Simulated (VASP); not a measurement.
VASP runs on AlRu (space group Pm-3m) share one base input (PBE GGA, plane waves, VASP's PBE PAW potentials (set 64)) and change the settings named in each case.

File POSCAR:
```
AlRu
1.0
  2.9825000000   0.0000000000   0.0000000000
  0.0000000000   2.9825000000   0.0000000000
  0.0000000000   0.0000000000   2.9825000000
Al Ru
1 1
Cart
  0.0000000000   0.0000000000   0.0000000000
  1.4912500000   1.4912500000   1.4912500000
```

**KPOINTS**
```
Automatic mesh
0
Gamma
9 9 9
0 0 0
```

INCAR:
```
! general
SYSTEM   =  AlRu
PREC     =  Accurate
ENCUT    =  300
LREAL    =  .FALSE.   ! projection in real space or not
LASPH    =  .TRUE.   ! aspherical one-centre terms

! electronic loop
EDIFF    =  1E-6   ! SCF stop (eV)
NELM     =  100   ! most electronic steps
ALGO     =  Normal
LMAXMIX  =  4   ! l cut-off of mixed one-centre charges

! smearing
ISMEAR   =  1   ! Methfessel-Paxton
SIGMA    =  0.272   ! width (eV)

! functional
GGA      =  PE

! ions
ISIF     =  2

! output
LWAVE    =  .FALSE.
LCHARG   =  .FALSE.
```

POTCAR, in this order: Al Ru_pv (PBE.64 set). Program: vasp_std.

The input is changed, and against the base run the pressure rises by 0.06 GPa. What was changed between the two runs?
A. IVDW = 11
B. ISYM = 0
C. GGA_COMPAT = .FALSE., LNONCOLLINEAR = .TRUE., LSORBIT = .TRUE., MAGMOM = 0.0 0.0 0.0 0.0 0.0 0.0, program vasp_ncl
D. EDIFF = 1E-06

C, GGA_COMPAT = .FALSE., LNONCOLLINEAR = .TRUE., LSORBIT = .TRUE., MAGMOM = 0.0 0.0 0.0 0.0 0.0 0.0, program vasp_ncl

At this cut-off the stress carries a Pulay error, which pulls relaxed volumes low.

The structure comes from a computed database's AlRu entry; how it stands against other phases isn't given here. The cell was not relaxed at this level. The electron count is odd and the run is not spin-polarised, which forces a metal.
